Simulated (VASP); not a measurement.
Given:

```xyz
1
Lattice="-2.2101 2.2101 2.2101 2.2101 -2.2101 2.2101 2.2101 2.2101 -2.2101" Properties=species:S:1:pos:R:3 pbc="T T T"
Eu     0.0000     0.0000     0.0000
```

These are PBE GGA, VASP's PBE PAW potentials (set 64) (plane waves; VASP) values and carry that method's errors. Numerical set-up: 300 eV cut-off, 11×11×11 Γ-centred mesh, Gaussian smearing of 0.20 eV, potentials Eu.

At this cut-off the stress carries a Pulay error, which pulls relaxed volumes low. Energy and stress use the plane-wave basis of the starting cell. The run has a spin-polarised start.

Q: The ions, cell shape and volume are relaxed. What does this cell relax into?

A: 
```xyz
1
Lattice="-2.1574 2.1574 2.1574 2.1574 -2.1574 2.1574 2.1574 2.1574 -2.1574" Properties=species:S:1:pos:R:3 pbc="T T T"
Eu    -2.1574     2.1574     2.1574
```
Space group Im-3m (229), at a tolerance of 0.03 Å. The cell ends with -7.25 μB, on the sites -6.67 μB.

Q: How do energy and volume change from the first to the last step?

A: The energy (σ→0) changes by -23.9 meV/atom and the volume by -7.0 %, in 8 ionic steps.

The structure comes from a computed database's Eu entry; how it stands against other phases isn't given here. This run relaxes it. Symmetry was kept, so distortions that lower it aren't found. The run is one of a series of settings (EDIFFG = -0.01, IBRION = 2, ISIF = 3, NSW = 50 against the base run), some of them coarse on purpose.
